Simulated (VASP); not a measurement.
Data:

```
CELL_PARAMETERS angstrom
      4.07009     0.00000     0.00000
     -2.03505     3.52480     0.00000
      0.00000     0.00000     5.23308
ATOMIC_POSITIONS crystal
  Te 0.33333 0.66667 0.26109
  Te 0.66667 0.33333 0.73891
  Pd 0.00000 0.00000 0.00000
```

Method: PBE GGA, VASP's PBE PAW potentials (set 64) (plane waves; VASP). Run with 400 eV cut-off, 7×7×5 Γ-centred mesh, first-order Methfessel-Paxton smearing of 0.10 eV, potentials Te Pd.

Q: Give the stress tensor in GPa (positive for a compressed cell).

A: 
```
1.23  0.00  0.00
0.00  1.23  0.00
0.00  0.00  1.05
```
The pressure is its mean diagonal, 1.17 GPa.

The structure comes from a computed database's Te2Pd entry (P-3m1); how it stands against other phases isn't given here. The cell was not relaxed at this level.
